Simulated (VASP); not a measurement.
A convergence study with VASP on ZrC (rock salt): a few settings are varied, all else stays as given below, so the limit is that of these other settings. The cell's lengths are 1 % over those of the tabulated start and one atom is moved, so it is off equilibrium.

```xyz
2
Lattice="0.0000 2.3735 2.3735 2.3735 0.0000 2.3735 2.3735 2.3735 0.0000" Properties=species:S:1:pos:R:3 pbc="T T T"
Zr     0.0000     0.0000     0.0000
C      2.4341     2.3735     2.3735
```

Method: PBE GGA, VASP's PBE PAW potentials (set 64) (plane waves; VASP). The last row used: 700 eV cut-off, 11×11×11 Γ-centred mesh, first-order Methfessel-Paxton smearing of 0.10 eV, potentials Zr_sv C.

| setting | E (eV/atom) | pressure (GPa) | largest force (eV/Å) | electronic steps |
|---|---|---|---|---|
| ALGO = Normal, EDIFF = 1E-2 | -9.7210 | -5.24 | 0.340 | 9 |
| ALGO = Normal, EDIFF = 1E-3 | -9.7212 | -5.85 | 0.342 | 10 |
| ALGO = Normal, EDIFF = 1E-4 | -9.7211 | -4.66 | 0.342 | 12 |
| ALGO = Normal, EDIFF = 1E-5 | -9.7211 | -4.66 | 0.342 | 12 |
| ALGO = Normal, EDIFF = 1E-6 | -9.7211 | -4.68 | 0.342 | 13 |
| ALGO = Normal, EDIFF = 1E-8 | -9.7211 | -4.69 | 0.342 | 15 |
| ALGO = Normal, EDIFF = 1E-9 | -9.7211 | -4.69 | 0.342 | 19 |
| ALGO = Fast, EDIFF = 1E-2 | -9.7196 | -6.39 | 0.344 | 10 |
| ALGO = Fast, EDIFF = 1E-3 | -9.7209 | -5.18 | 0.343 | 12 |
| ALGO = Fast, EDIFF = 1E-4 | -9.7211 | -4.79 | 0.342 | 14 |
| ALGO = Fast, EDIFF = 1E-5 | -9.7211 | -4.67 | 0.342 | 17 |
| ALGO = Fast, EDIFF = 1E-6 | -9.7211 | -4.70 | 0.342 | 21 |
| ALGO = Fast, EDIFF = 1E-7 | -9.7211 | -4.69 | 0.342 | 27 |
| ALGO = Fast, EDIFF = 1E-8 | -9.7211 | -4.69 | 0.342 | 40 |
| ALGO = All, EDIFF = 1E-2 | -9.7190 | -4.04 | 0.318 | 12 |
| ALGO = All, EDIFF = 1E-3 | -9.7208 | -5.14 | 0.349 | 14 |
| ALGO = All, EDIFF = 1E-4 | -9.7211 | -4.80 | 0.346 | 17 |
| ALGO = All, EDIFF = 1E-5 | -9.7211 | -4.68 | 0.342 | 21 |
| ALGO = All, EDIFF = 1E-6 | -9.7211 | -4.69 | 0.342 | 24 |
| ALGO = All, EDIFF = 1E-7 | -9.7211 | -4.68 | 0.342 | 30 |
| ALGO = All, EDIFF = 1E-8 | -9.7211 | -4.69 | 0.342 | 35 |
| ALGO = All, EDIFF = 1E-9 | -9.7211 | -4.69 | 0.342 | 36 |

Left out are rungs that failed or repeat a setting and relaxations that didn't move; long series are thinned to 24 rows.

The compound is ZrC in the rock salt structure. The cell was not relaxed at this level, it is distorted from the ideal structure.
